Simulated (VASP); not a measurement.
A convergence study with VASP on P (atoms displaced from the space group 64 structure): a few settings are varied, all else stays as given below, so the limit is that of these other settings. The cell's lengths are 1 % over those of the tabulated start and one atom is moved, so it is off equilibrium.

```xyz
4
Lattice="1.6716 -5.2924 0.0000 1.6716 5.2924 0.0000 0.0000 0.0000 4.4238" Properties=species:S:1:pos:R:3 pbc="T T T"
P      1.6716     4.2159     4.0672
P      1.6716     1.0765     1.8553
P      1.6715    -1.0765     2.5685
P      1.7322    -4.2159     0.3566
```

These are PBE GGA, VASP's PBE PAW potentials (set 64) (plane waves; VASP) values and carry that method's errors. The last row used: 900 eV cut-off, 6×6×4 Γ-centred mesh, Gaussian smearing of 0.050 eV, potentials P_h.

Gaps are read on the run's mesh, which can miss a band edge. Energies of different potentials or hybrids have different zeros.

```
setting                  E (eV/atom)  pressure (GPa)  largest force (eV/Å)  gap on the mesh (eV)  plane waves
-----------------------  -----------  --------------  --------------------  --------------------  -----------
ENCUT = 300, POTCAR P        -5.3580           -0.48                 0.636                 0.126          945
ENCUT = 400, POTCAR P        -5.3616           -0.28                 0.638                 0.125         1444
ENCUT = 520, POTCAR P        -5.3617           -0.31                 0.638                 0.125         2136
ENCUT = 700, POTCAR P        -5.3619           -0.29                 0.638                 0.125         3314
ENCUT = 900, POTCAR P        -5.3619           -0.29                 0.637                 0.125         4829
ENCUT = 300, POTCAR P_h      -5.3333           -0.11                 0.629                 0.125          945
ENCUT = 400, POTCAR P_h      -5.3467           -0.26                 0.632                 0.123         1444
ENCUT = 520, POTCAR P_h      -5.3520           -0.20                 0.635                 0.122         2136
ENCUT = 700, POTCAR P_h      -5.3529           -0.11                 0.634                 0.122         3314
ENCUT = 900, POTCAR P_h      -5.3528           -0.12                 0.633                 0.122         4829
```

Left out are rungs that failed or repeat a setting and relaxations that didn't move; long series are thinned to 24 rows.

The compound is P in the black structure. The cell was not relaxed at this level, it is distorted from the ideal structure.
